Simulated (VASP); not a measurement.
OSZICAR of a VASP run on SrTe (rock salt):

File OSZICAR:
```
       N       E                     dE             d eps       ncg     rms          rms(c)
DAV:   1     0.661071608863E+02    0.66107E+02   -0.69808E+03   480   0.113E+03
DAV:   2    -0.478541810277E+01   -0.70893E+02   -0.67218E+02   568   0.203E+02
DAV:   3    -0.879347590729E+01   -0.40081E+01   -0.39862E+01   740   0.422E+01
DAV:   4    -0.894033924812E+01   -0.14686E+00   -0.14676E+00   692   0.719E+00
DAV:   5    -0.894232218586E+01   -0.19829E-02   -0.19828E-02   680   0.830E-01    0.165E+01
DAV:   6    -0.884214864024E+01    0.10017E+00   -0.17126E-01   592   0.247E+00    0.988E+00
DAV:   7    -0.883543779131E+01    0.67108E-02   -0.18978E-01   664   0.299E+00    0.846E-01
DAV:   8    -0.883358469067E+01    0.18531E-02   -0.24505E-02   592   0.797E-01    0.270E-01
DAV:   9    -0.883372447101E+01   -0.13978E-03   -0.78846E-04   612   0.226E-01    0.900E-02
DAV:  10    -0.883380010002E+01   -0.75629E-04   -0.76753E-05   640   0.635E-02    0.173E-02
DAV:  11    -0.883380699506E+01   -0.68950E-05   -0.82421E-06   664   0.213E-02    0.217E-02
DAV:  12    -0.883380696044E+01    0.34620E-07   -0.45381E-07   416   0.509E-03
   1 F= -.88338070E+01 E0= -.88338070E+01  d E =-.883381E+01
```

Problem. Which electronic solver shows in the log?

Solution. It is blocked Davidson (ALGO = Normal, or the opening steps of other solvers). The INCAR had ALGO = Normal.

Problem. Can the final energy be trusted as converged?

Solution. Self-consistency was reached. It stopped with EDIFF = 1E-6, NELM = 100, NSW = 40 and EDIFFG = -0.02 after 1 ionic step (PBEsol GGA, plane waves, VASP's PBE PAW potentials (set 64)).

The compound is SrTe in the rock salt structure. It was relaxed first.
